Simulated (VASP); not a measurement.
VASP runs on PbTiO₃ (space group P4mm) share one base input (PBE GGA, plane waves, VASP's PBE PAW potentials (set 64)) and change the settings named in each case.

### POSCAR
```
PbTiO3
8.30
  0.4698795181   0.0000000000   0.0000000000
  0.0000000000   0.4698795181   0.0000000000
  0.0000000000   0.0000000000   0.5000000000
Ti Pb O
1 1 3
Direct
  0.5000000000   0.5000000000   0.5380000000
  0.0000000000   0.0000000000   0.0000000000
  0.5000000000   0.5000000000   0.1120000000
  0.0000000000   0.5000000000   0.6120000000
  0.5000000000   0.0000000000   0.6120000000
```

**INCAR**
```
SYSTEM = PbTiO3
PREC = Accurate
ENCUT = 400
EDIFF = 1E-6
NELM = 100
ALGO = Normal
LREAL = .FALSE.
LASPH = .TRUE.
ISMEAR = -1
SIGMA = 0.05
GGA = PE
LMAXMIX = 4
LWAVE = .FALSE.
LCHARG = .FALSE.
ISIF = 2
```

**KPOINTS**
```
Automatic mesh
0
Gamma
5 5 4
0 0 0
```

POTCAR, in this order: Ti_sv Pb_d O (PBE.64 set). Program: vasp_std.

```csv
change,E(σ→0) (eV/atom),pressure (GPa),largest force (eV/Å)
base run,-7.5725,0.52,0.423
"GGA removed, POTCAR Ti_sv Pb_d O (LDA.64 set)",-8.3884,-10.11,0.221
"GGA_COMPAT = .FALSE., LNONCOLLINEAR = .TRUE., LSORBIT = .TRUE., MAGMOM = 0.0 0.0 0.0 0.0 0.0 0.0 0.0 0.0 0.0 0.0 0.0 0.0 0.0 0.0 0.0, program vasp_ncl",-7.6359,0.44,0.411
KPOINTS 6×6×6 Γ-centred mesh,-7.5733,0.55,0.429
"LDAU = .TRUE., LDAUJ = 0 0 0, LDAUL = 2 -1 -1, LDAUTYPE = 2, LDAUU = 8.0 0 0",-6.4827,8.53,2.640
```
 Energies of different potentials or functionals have different zeros.  Unless said otherwise, spin-orbit coupling is left out, though it shifts the bands of the heavy elements here. At 400 eV the pressure can carry a Pulay error.

Left out are runs that ran out of time, are held back, or changed the cell or the kind of run, fixed moments of cells without a moment, rows past the twelfth, gaps on odd meshes, pressures of charged cells and columns that move by less than the noise.

The structure is a typed PbTiO3 crystal (P4mm). The cell was not relaxed at this level, forces remain on its atoms.
